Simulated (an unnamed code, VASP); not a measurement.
**Cross-check of In3As between VASP and the unnamed code**

Wanted: the spread between two codes on one cell, functional and k mesh. The cell is generated by rule, not measured, and may not be a known phase. The cell is taken from a series of runs on this material, whose earlier steps may have relaxed, scaled, displaced or heated it; both programs get it as it stands.

Calculated with the unnamed code; plane waves, with VASP 6.6.1 beside it; PBEsol.

The structure was built from a prototype and need not be the compound's stable phase.

## 1. Set-up

Symmetry: P4/nmm, No. 129, tetragonal system. The conventional cell has a = 5.150 Å, b = 5.150 Å, c = 7.284 Å, α = 90.00°, β = 90.00°, γ = 90.00°. Nearest to As lie 8 In at 3.08 to 3.24 Å. In has 4 As at 3.08 Å and 4 In at 3.16 Å nearest. Nearest to In lie 4 In at 3.15 Å and 4 As at 3.24 Å. Nearest to In lie 8 In at 3.15 to 3.16 Å. Farther neighbours are not listed.

## 2. The unnamed code: single point, PBEsol, pair 1

The unnamed code runs on its default PAW (the set named soft_2) files.

With cell and atoms fixed, the geometry can't cause a difference; cores, projectors, grids and the points listed under the comparison can.

input.yaml reads:

```yaml
crystal:
  lattice:
    - [0.0, -3.6418882994, -3.6418882994]
    - [0.0, 3.6418882994, -3.6418882994]
    - [7.2837765988, 0.0, 0.0]
  atoms:
    - { symbol: As, position: [0.5, 0.5, 0.5192207982] }
    - { symbol: As, position: [0.0, 0.0, -0.0192207982] }
    - { symbol: In, position: [0.0, 0.5, 0.75] }
    - { symbol: In, position: [0.5, 0.0, 0.25] }
    - { symbol: In, position: [1.0, 0.5, 0.25] }
    - { symbol: In, position: [0.5, 0.0, 0.75] }
    - { symbol: In, position: [0.5, 0.5, 0.0020668855] }
    - { symbol: In, position: [0.0, 0.0, 0.4979331145] }
kpoints:
  mp_grid: { grid: [6, 6, 4] }
hamiltonian:
  xc: pbesol
scf:
  occupations: { method: methfessel_paxton, width: 0.15 }
output:
  forces: true
  stress: true
  eigenvalues: true
```

On the command line:

```console
> dft run input.yaml --threads 4 --pin off --max-ram 7168MiB --backend cpu --events-out ev --progress --plain --runs-dir out
```

Numbers of over 12 decimals in the logs are rounded to 6 here.

The program printed:

```text
Engine: dft, aarch64-unknown-linux-gnu
Pseudopotentials: kind: paw
Pseudopotential: As, paw, valence charge 15, recommended cutoff 420 eV (normal), As.paw
Pseudopotential: In, paw, valence charge 13, recommended cutoff 420 eV (normal), In.paw
Functional definition: PBEsol
  exchange = pbesol_x
  correlation = pbesol_c
Crystal: 8 atoms, lattice volume = 193.215 Å³
Basis set: ecut = 420 eV, 3785 PW (Γ), exchange–correlation on 72×72×100 points (8 copies of the dense FFT grid, shifted against one another)
Bands: 65, of which v1, the nominal top of the filled ones, is band 54 counted from 1 (53 counted from 0)
Symmetry: 16 space group operations
Space group: P4/nmm (ITA 129), of the structure as read, at distance tolerance 5.8e-5 Å
k-points: 30 of 144
Non-local potential: As, projectors of the file, l = 0: 2, l = 1: 2, l = 2: 3, l = 3: 1
Non-local potential: In, projectors of the file, l = 0: 2, l = 1: 2, l = 2: 2, l = 3: 2
PAW form: soft (Blöchl's): semilocal exchange-correlation on the pseudo side does not see the compensation charge
PAW frozen core: As, regenerated for the run's functional, and the local potential with it (the file was generated under x = pbe(κ = 0.804, μ = 0.219515), c = pbe(β = 0.066725))
PAW frozen core: In, regenerated for the run's functional, and the local potential with it (the file was generated under x = pbe(κ = 0.804, μ = 0.219515), c = pbe(β = 0.066725))
PAW one-centre angular grid: As, 590 points (default); XC on 64 Gauss nodes
PAW one-centre angular grid: In, 590 points (default); XC on 64 Gauss nodes
Initial density: superposition of atomic densities (neutral atoms: chi_scale 0, normalization atom), corrected by the library's trained network
Initial wavefunctions: pseudopotential atomic-orbital guess
Functional: x = pbesol(κ = 0.804, μ = 0.123457), c = pbesol(β = 0.046)
SCF iter   1: F=—  HF=-42777.647200 eV  |F-HF|=—  |Δ(HF+E_count)|=         —  Δρ=3.29e-3  dr2=3.10e-2  ethr=1.77e-3  ⟨swp⟩=7.2  Hψ=7514  notcnv=0  defer=2
preconditioner: auto → Kerker (q_TF=auto, 2.476 Å⁻¹)  [metal: Δε(μ)=0.035 eV  Ē_g=13.938 eV  σ=0.150 eV  W_gap=0.19  n_scr=48 (ndim 8)  ℏωp=25.1 eV  f_vac=0.000  D(μ)=7.50/eV (n_scr^D=58)]
SCF iter   2: F=—  HF=-42777.629841 eV  |F-HF|=—  |Δ(HF+E_count)|=   1.74e-2  S|Δr|=    0.00e0  Δρ=1.73e-3  dr2=8.70e-3  ethr=2.87e-5  ⟨swp⟩=2.0  Hψ=3860  notcnv=0  defer=2
SCF iter   3: F=—  HF=-42777.627180 eV  |F-HF|=—  |Δ(HF+E_count)|=   2.66e-3  S|Δr|=    0.00e0  Δρ=5.26e-4  dr2=8.48e-4  ethr=8.06e-6  ⟨swp⟩=2.0  Hψ=3146  notcnv=0  defer=2
SCF iter   4: F=—  HF=-42777.626952 eV  |F-HF|=—  |Δ(HF+E_count)|=   2.28e-4  S|Δr|=    0.00e0  Δρ=2.62e-4  dr2=2.13e-4  ethr=7.85e-7  ⟨swp⟩=2.0  Hψ=3441  notcnv=0  defer=2
SCF iter   5: F=—  HF=-42777.626914 eV  |F-HF|=—  |Δ(HF+E_count)|=   3.84e-5  S|Δr|=    0.00e0  Δρ=1.14e-4  dr2=2.42e-5  ethr=1.97e-7  ⟨swp⟩=2.0  Hψ=3467  notcnv=0  defer=2
SCF iter   6: F=—  HF=-42777.626924 eV  |F-HF|=—  |Δ(HF+E_count)|=   1.00e-5  S|Δr|=    0.00e0  Δρ=3.00e-5  dr2=3.17e-6  ethr=2.24e-8  ⟨swp⟩=2.0  Hψ=3462  notcnv=0  defer=2
SCF iter   7: F=—  HF=-42777.626923 eV  |F-HF|=—  |Δ(HF+E_count)|=   9.76e-7  S|Δr|=    0.00e0  Δρ=8.07e-6  dr2=2.62e-7  ethr=2.93e-9  ⟨swp⟩=3.0  Hψ=3600  notcnv=0  defer=2
SCF iter   8: F=-42777.626923 eV  HF=-42777.626923 eV  |F-HF|=1.10e-8  |Δ(HF+E_count)|=   9.02e-8  S|Δr|=    0.00e0  Δρ=1.76e-6  dr2=1.36e-8  ethr=9.26e-11  ⟨swp⟩=9.4  Hψ=7397  notcnv=0
SCF 1 converged in 8 iterations: F = -42777.626923 eV  dr2 = 1.36e-8
  greatest PAW one-centre occupation: 0.999 electrons in one spin orbital (limit 2), on the As atom at site 1 (counted from 0), in its partial waves of l = 2
SCF converged after 8 iterations
Stability not checked: this state was not tested for a lower state beside it, because cold or Methfessel-Paxton smearing, or corrected tetrahedra, fill the levels in a way that the test cannot read (fill_not_monotonic; see scf.lower_state_search)
Free energy (F): -42777.626923 eV
Harris-Foulkes:  -42777.626923 eV  (|F-HF|=1.10e-8)
Internal energy: -42777.615762 eV  (E = F + TS)
E sigma→0 (E₀):  -42777.624132 eV
Entropy (-TS):   -0.011161 eV (-1.395 meV/atom)
Fermi energy:    10.674129 eV
--- Per-component energies (eV) ---
  E_band       = -566.812837
  E_kinetic    = 1654.519931
  E_local      = -9574.011500  (includes V_loc(G=0)·N_el)
  E_nonlocal   = 867.105592
  E_hartree    = 4285.985632
  E_xc         = -1442.647824
  E_vxc        = -761.980007  (∫ρ·V_xc dr)
  E_paw        = -28071.374613  (= ΣΔE_a)
  E_vpaw       = -1324.413976  (= ΣTr[D̂ρ^β])
  E_aug_tail   = 0.000164  (compensation charges beyond the density's cutoff)
  E_ewald      = -10500.541416
  E_core_change = 3.348272  (= ΣΔE_core)
  E_smearing   = -0.011161  (= −TS)
  E_closure    = 0.000000  (closes the sum)
  Σ components = -42777.626923   (vs F -42777.626923, Δ=0.00e0)
--- Forces (eV/Å), atoms counted from 1 ---
  atom   1  As     0.30581426    -0.00000000     0.00000000
  atom   2  As    -0.30581426    -0.00000000     0.00000000
  atom   3  In     0.00000000     0.00000000    -0.00000000
  atom   4  In     0.00000000     0.00000000    -0.00000000
  atom   5  In    -0.00000000     0.00000000     0.00000000
  atom   6  In    -0.00000000     0.00000000     0.00000000
  atom   7  In     0.03053063    -0.00000000     0.00000000
  atom   8  In    -0.03053063     0.00000000     0.00000000
  max |Σ_I F_I| component: 3.47e-18 eV/Å
--- Stress (GPa, compression-positive) ---
        0.285907       0.000000       0.000000
        0.000000      -0.668390       0.000000
        0.000000       0.000000      -0.668390
  P = ⅓ Tr σ = -0.3503 GPa (-3.503 kbar)
--- Band table (eV; the first three rows and the last of 30) ---
  k-point 0: bands = [... 50 lower, 8.7720, 8.8149, 10.5059, 10.5059, 10.5380, 11.1967, 11.6017, 11.6017, ... 7 higher]
  k-point 1: bands = [... 50 lower, 8.1898, 8.9472, 9.7287, 10.7808, 10.7808, 11.5656, 11.6155, 12.3084, ... 7 higher]
  k-point 2: bands = [... 50 lower, 7.4869, 7.4869, 10.2558, 10.5816, 11.1525, 11.1525, 11.8136, 11.8136, ... 7 higher]
  k-point 29: bands = [... 50 lower, 9.3736, 9.3736, 9.8398, 9.8398, 10.4115, 10.4115, 13.2533, 13.2533, ... 7 higher]
```

Run time: 12 s. Hardware: 4 threads of Arm Neoverse N1, shared host.

The run ends at a pressure of -0.35 GPa, with forces up to 0.31 eV/Å.

## 3. VASP: single point, PBEsol, pair 1

The same cell, functional, mesh and smearing now go to VASP, with its own data sets.

Lines of VASP's logs that name or quote its potential files are left out.

INCAR reads:

```
SYSTEM = In3As
PREC = Accurate
ENCUT = 500
EDIFF = 1E-06
NELM = 120
ISMEAR = 1
SIGMA = 0.15
LREAL = .FALSE.
ALGO = Normal
GGA = PS
NBANDS = 54
LORBIT = 11
LWAVE = .FALSE.
LCHARG = .FALSE.
ISIF = 2
LASPH = .TRUE.
GGA_COMPAT = .FALSE.
KPAR = 2
```

POSCAR reads:

```
In3As
1.0
    0.0000000000     -3.6418882994     -3.6418882994
    0.0000000000      3.6418882994     -3.6418882994
    7.2837765988      0.0000000000      0.0000000000
As In
2 6
Direct
    0.5000000000      0.5000000000      0.5192207982
    0.0000000000      0.0000000000      0.9807792018
    0.0000000000      0.5000000000      0.7500000000
    0.5000000000      0.0000000000      0.2500000000
    0.0000000000      0.5000000000      0.2500000000
    0.5000000000      0.0000000000      0.7500000000
    0.5000000000      0.5000000000      0.0020668855
    0.0000000000      0.0000000000      0.4979331145
```

KPOINTS reads:

```
Automatic mesh
0
Gamma
6 6 4
0 0 0
```

PAW data sets: As and In_d (PBE family, release 64).

On the command line:

```console
> mpirun -np 2 vasp_std
```

The program printed:

```text
[banner, memory and clock lines left out]
running    2 mpi-ranks, on    1 nodes
 distrk:  each k-point on    1 cores,    2 groups
 distr:  one band on    1 cores,    1 groups

 POSCAR found type information on POSCAR AsIn
 POSCAR found :  2 types and       8 ions
|                                                                             |
|               ----> ADVICE to this user running VASP <----                  |
|                                                                             |
|     You enforced a specific xc type in the INCAR file but a different       |
|     [... a line on the potential file left out ...]
|     I HOPE YOU KNOW WHAT YOU ARE DOING!                                     |
|                                                                             |

 LDA part: xc-table for (Slater+PW92), standard interpolation
 POSCAR, INCAR and KPOINTS ok, starting setup
 FFT: planning ... GRIDC
 FFT: planning ... GRID_SOFT
 FFT: planning ... GRID
 WAVECAR not read
 entering main loop
       N       E                     dE             d eps       ncg     rms          rms(c)
DAV:   1     0.917040049224E+03    0.91704E+03   -0.39877E+04  3246   0.210E+03
DAV:   2     0.962400664274E+02   -0.82080E+03   -0.80677E+03  3240   0.537E+02
DAV:   3    -0.200342496566E+02   -0.11627E+03   -0.11326E+03  3566   0.214E+02
DAV:   4    -0.274482573585E+02   -0.74140E+01   -0.73201E+01  3936   0.547E+01
DAV:   5    -0.276757395848E+02   -0.22748E+00   -0.22734E+00  4372   0.898E+00    0.734E+00
DAV:   6    -0.273015782265E+02    0.37416E+00   -0.99616E-01  4146   0.907E+00    0.360E+00
DAV:   7    -0.272732000971E+02    0.28378E-01   -0.26935E-01  4284   0.519E+00    0.854E-01
DAV:   8    -0.272681348755E+02    0.50652E-02   -0.36790E-02  4698   0.288E+00    0.588E-01
DAV:   9    -0.272669280245E+02    0.12069E-02   -0.51307E-03  4492   0.659E-01    0.256E-01
DAV:  10    -0.272665947653E+02    0.33326E-03   -0.77473E-04  3830   0.246E-01    0.475E-02
DAV:  11    -0.272665792859E+02    0.15479E-04   -0.11071E-04  4300   0.982E-02    0.176E-02
DAV:  12    -0.272665792031E+02    0.82804E-07   -0.16446E-05  4062   0.505E-02    0.117E-02
DAV:  13    -0.272665795480E+02   -0.34488E-06   -0.33824E-06  2346   0.289E-02
   1 F= -.27266580E+02 E0= -.27262812E+02  d E =-.113030E-01
```

Parts of OUTCAR (step 3):

```text
ion  position               nearest neighbor table
   1  0.500  0.500  0.519-   3 3.08   6 3.08   6 3.08   3 3.08   4 3.24   5 3.24   4 3.24   5 3.24

  LATTYP: Found a simple tetragonal cell.
 ALAT       =     5.1504078257
 C/A-ratio  =     1.4142135624

 Subroutine GETGRP returns: Found 16 space group operations
 (whereof  8 operations were pure point group operations)

The static configuration has the point symmetry C_4v.
 The point group associated with its full space group is D_4h.

 Found     30 irreducible k-points:

   k-points           NKPTS =     30   k-points in BZ     NKDIM =     30   number of bands    NBANDS=     54

   dimension x,y,z NGX =    40 NGY =   40 NGZ =   54
   dimension x,y,z NGXF=    80 NGYF=   80 NGZF=  108

   ENCUT  =  500.0 eV  36.75 Ry    6.06 a.u.   9.39  9.39 13.28*2*pi/ulx,y,z

   NELECT =      88.0000    total number of electrons

 k-points in reciprocal lattice and weights: Automatic mesh
   0.00000000  0.00000000  0.00000000       0.007
   0.16666667  0.00000000  0.00000000       0.028
   0.33333333  0.00000000  0.00000000       0.028
   0.50000000  0.00000000  0.00000000       0.014
   0.16666667  0.16666667  0.00000000       0.028
   0.33333333  0.16666667  0.00000000       0.056
   0.50000000  0.16666667  0.00000000       0.028
   0.33333333  0.33333333  0.00000000       0.028
   0.50000000  0.33333333  0.00000000       0.028
[...]
0.50000000  0.33333333  0.50000000       0.028
   0.50000000  0.50000000  0.50000000       0.007

 average (electrostatic) potential at core
       1 -47.4850       2 -47.4850       3 -93.8196       4 -93.8024       5 -93.8024
       6 -93.8196       7 -93.9245       8 -93.9245

 E-fermi :   7.2736

 k-point     1 :       0.0000    0.0000    0.0000
  band No.  band energies     occupation
    ...
     41       5.3718      2.00000
     42       5.4149      2.00000
     43       7.1037      2.06794
     44       7.1037      2.06794
     45       7.1355      2.02956
     46       7.7946     -0.00001
     47       8.2001     -0.00000
     48       8.2001     -0.00000
     49       8.2233     -0.00000
     50       8.9841     -0.00000
    ...

 k-point     2 :       0.1667    0.0000    0.0000
  band No.  band energies     occupation
    ...
     40       5.1052      2.00000
     41       5.3711      2.00000
     42       5.5068      2.00000
     43       6.2642      2.00000
     44       7.2784      0.94574
     45       7.7382     -0.00011
     46       7.7662     -0.00003
     47       8.0071     -0.00000
     48       8.3588     -0.00000
     49       8.5505     -0.00000
    ...

 k-point     3 :       0.3333    0.0000    0.0000
  band No.  band energies     occupation
    ...
     40       5.1360      2.00000
     41       5.3990      2.00000
     42       5.9116      2.00000
     43       6.8063      2.00010
     44       7.2623      1.12643
     45       7.4014     -0.00445
     46       7.5766     -0.01498
     47       7.7509     -0.00006
     48       8.3985     -0.00000
     49       8.5008     -0.00000
    ...

  Total        0.3801131     -0.7641478     -0.7641478      0.0000000      0.0000000      0.0000000
  in kB        3.1519807     -6.3364804     -6.3364804      0.0000000      0.0000000      0.0000000
  external PRESSURE =      -3.1736600 kB  Pullay stress =       0.0000000 kB

  energy-cutoff  :      500.00
  volume of cell :      193.21
      direct lattice vectors                 reciprocal lattice vectors
     0.000000000 -3.641888299 -3.641888299     0.000000000 -0.137291416 -0.137291416
     0.000000000  3.641888299 -3.641888299     0.000000000  0.137291416 -0.137291416
     7.283776599  0.000000000  0.000000000     0.137291416  0.000000000  0.000000000

 POSITION                                       TOTAL-FORCE (eV/Angst)
 -----------------------------------------------------------------------------------
      3.78189      0.00000     -3.64189         0.302558      0.000000     -0.000000
      7.14378      0.00000      0.00000        -0.302558     -0.000000      0.000000
      5.46283      1.82094     -1.82094         0.000000      0.000000      0.000000
      1.82094     -1.82094     -1.82094         0.000000      0.000000      0.000000
      1.82094      1.82094     -1.82094         0.000000     -0.000000     -0.000000
      5.46283     -1.82094     -1.82094         0.000000     -0.000000      0.000000
      0.01505      0.00000     -3.64189         0.031323      0.000000      0.000000
      3.62683      0.00000      0.00000        -0.031323     -0.000000     -0.000000
 -----------------------------------------------------------------------------------
    total drift:                                0.000000      0.000000     -0.000000

  FREE ENERGIE OF THE ION-ELECTRON SYSTEM (eV)
  ---------------------------------------------------
  free  energy   TOTEN  =       -27.2665795480 eV

  energy  without entropy=      -27.2552765470  energy(sigma->0) =      -27.26281188

 total charge
# of ion       s       p       d       tot
------------------------------------------
    1        1.323   1.281   0.026   2.631
    2        1.323   1.281   0.026   2.631
    3        0.979   0.503   9.864  11.346
    4        1.013   0.458   9.858  11.329
    5        1.013   0.458   9.858  11.329
    6        0.979   0.503   9.864  11.346
    7        1.020   0.494   9.854  11.369
    8        1.020   0.494   9.854  11.369
--------------------------------------------------
tot          8.670   5.473  59.206  73.349

[... 3 further parts left out ...]
```

The run ends at a pressure of -0.32 GPa, with forces up to 0.30 eV/Å.

## 4. Side by side

Known differences besides the potentials themselves: the data sets hold 108 valence electrons in the unnamed code (on its default PAW (the set named soft_2) files) and 88 in VASP; the cutoff is 420 eV in the unnamed code and 500 eV in VASP; the unnamed code makes its cores anew for this functional, VASP keeps those of its PBE data sets. Total energies have different zeros and are not compared.

Compared:

| quantity | unnamed code | VASP | difference |
| --- | --- | --- | --- |
| pressure (GPa) | -0.35 | -0.32 | -0.03 |

Forces (eV/Å; atoms numbered as in POSCAR):

| atom | unnamed code x, y, z | VASP x, y, z |
| --- | --- | --- |
| As1 | 0.306, 0.000, 0.000 | 0.303, 0.000, 0.000 |
| As2 | -0.306, 0.000, 0.000 | -0.303, 0.000, 0.000 |
| In3 | 0.000, 0.000, 0.000 | 0.000, 0.000, 0.000 |
| In4 | 0.000, 0.000, 0.000 | 0.000, 0.000, 0.000 |
| In5 | 0.000, 0.000, 0.000 | 0.000, 0.000, 0.000 |
| In6 | 0.000, 0.000, 0.000 | 0.000, 0.000, 0.000 |
| In7 | 0.031, 0.000, 0.000 | 0.031, 0.000, 0.000 |
| In8 | -0.031, 0.000, 0.000 | -0.031, 0.000, 0.000 |

The forces differ by 1.0 meV/Å r.m.s., which is 1.1 % of the r.m.s. force of 0.088 eV/Å (both taken over all components).

## 5. The unnamed code: single point, PBEsol, pair 2

With cell and atoms fixed, the geometry can't cause a difference; cores, projectors, grids and the points listed under the comparison can.

The cell is taken from a series of runs on this material, whose earlier steps may have relaxed, scaled, displaced or heated it; both programs get it as it stands.

input.yaml, the sections that differ from step 2:

```yaml
crystal:
  lattice:
    - [0.0, -3.6418882994, -3.6418882994]
    - [0.0, 3.6418882994, -3.6418882994]
    - [7.2837765988, 0.0, 0.0]
  atoms:
    - { symbol: As, position: [0.5, 0.5, 0.5302041114] }
    - { symbol: As, position: [0.0, 0.0, -0.0302041114] }
    - { symbol: In, position: [0.0, 0.5, 0.75] }
    - { symbol: In, position: [0.5, 0.0, 0.25] }
    - { symbol: In, position: [1.0, 0.5, 0.25] }
    - { symbol: In, position: [0.5, 0.0, 0.75] }
    - { symbol: In, position: [0.5, 0.5, 0.0032479629] }
    - { symbol: In, position: [0.0, 0.0, 0.4967520371] }
# kpoints, hamiltonian, scf, output: as in step 2
```

On the command line:

```console
> dft run input.yaml --threads 4 --pin off --max-ram 7168MiB --backend cpu --events-out ev --progress --plain --runs-dir out
```

The program printed:

```text
[...]
Crystal: 8 atoms, lattice volume = 193.215 Å³
Basis set: ecut = 420 eV, 3785 PW (Γ), exchange–correlation on 72×72×100 points (8 copies of the dense FFT grid, shifted against one another)
Bands: 65, of which v1, the nominal top of the filled ones, is band 54 counted from 1 (53 counted from 0)
Symmetry: 16 space group operations
[...]
k-points: 30 of 144
[...]
k-point 0: bands = [... 50 lower, 8.7781, 8.8710, 10.4568, 10.4568, 10.5403, 11.1889, 11.5785, 11.5785, ... 7 higher]
  k-point 1: bands = [... 50 lower, 8.2118, 9.0250, 9.6799, 10.6917, 10.6917, 11.5629, 11.5890, 12.2811, ... 7 higher]
  k-point 2: bands = [... 50 lower, 7.5849, 7.5849, 10.1825, 10.6638, 10.9662, 10.9662, 11.9940, 11.9940, ... 7 higher]
  k-point 29: bands = [... 50 lower, 9.4708, 9.4708, 9.6961, 9.6961, 10.5750, 10.5750, 13.1871, 13.1871, ... 7 higher]
[key lines of the parts left out:]
SCF converged after 8 iterations
Free energy (F): -42777.692497 eV
Fermi energy:    10.659324 eV
P = ⅓ Tr σ = -0.3818 GPa (-3.818 kbar)
```

Elapsed: 11 s, on 4 threads of Arm Neoverse N1, shared host.

The run ends at a pressure of -0.38 GPa, with forces up to 0.50 eV/Å.

(Part 1 of 2 ends here.)

[Lines on the potential files, build, host, timing and source positions are cut from VASP's logs without a mark.]

[Logs are printed without paths, hosts, clocks, repeated set-up lines and the standing remarks that a program may print on its own settings, such as how far it seeks lower states.]

[Hosts, paths, dates, database ids (printed as entryN), source tags and the programs' standing remarks are cut or masked in the printed files.]

[VASP runs that did not converge can be left out without a line of their own.]
